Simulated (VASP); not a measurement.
VASP runs on Si$_{2}$W (space group I4/mmm) share one base input (PBE GGA, plane waves, VASP's PBE PAW potentials (set 64)) and change the settings named in each case.

INCAR:
```
SYSTEM = Si2W
PREC = Accurate
ENCUT = 300
EDIFF = 1E-6
NELM = 100
ALGO = Normal
LREAL = .FALSE.
LASPH = .TRUE.
ISMEAR = -1
SIGMA = 0.05
GGA = PE
LMAXMIX = 6
LWAVE = .FALSE.
LCHARG = .FALSE.
ISIF = 2
```

File POSCAR:
```
Si2W
1
   -1.5729670000     1.5729670000     3.8175480000
    1.5729670000    -1.5729670000     3.8175480000
    1.5729670000     1.5729670000    -3.8175480000
Si W
2 1
Direct
  0.3349900000   0.3349900000   0.0000000000
  0.6650100000   0.6650100000   0.0000000000
  0.0000000000   0.0000000000   0.0000000000
```

### KPOINTS
```
Regular mesh
0
G
  15 15 15
```

POTCAR, in this order: Si W_sv (PBE.64 set). Program: vasp_std.

```csv
change,E(σ→0) (eV/atom),pressure (GPa),largest force (eV/Å),−TS (eV)
base run,-8.1936,21.49,0.321,-0.0019
GGA = PS,-8.8340,15.94,0.265,-0.0020
"GGA_COMPAT = .FALSE., LNONCOLLINEAR = .TRUE., LSORBIT = .TRUE., MAGMOM = 0.0 0.0 0.0 0.0 0.0 0.0 0.0 0.0 0.0, program vasp_ncl",-8.4517,21.69,0.325,-0.0019
KPOINTS 6×6×6 Γ-centred mesh,-8.1961,21.37,0.341,-0.0004
```
 Energies of different potentials or functionals have different zeros.  Unless said otherwise, spin-orbit coupling is left out, though it shifts the bands of the heavy elements here. At 300 eV the pressure can carry a Pulay error.

Left out are runs that ran out of time, are held back, or changed the cell or the kind of run, fixed moments of cells without a moment, rows past the twelfth, gaps on odd meshes, pressures of charged cells and columns that move by less than the noise.

The structure comes from a computed database's Si2W entry; how it stands against other phases isn't given here. The cell was not relaxed at this level, forces remain on its atoms, its lattice was scaled by up to 2.5 %.
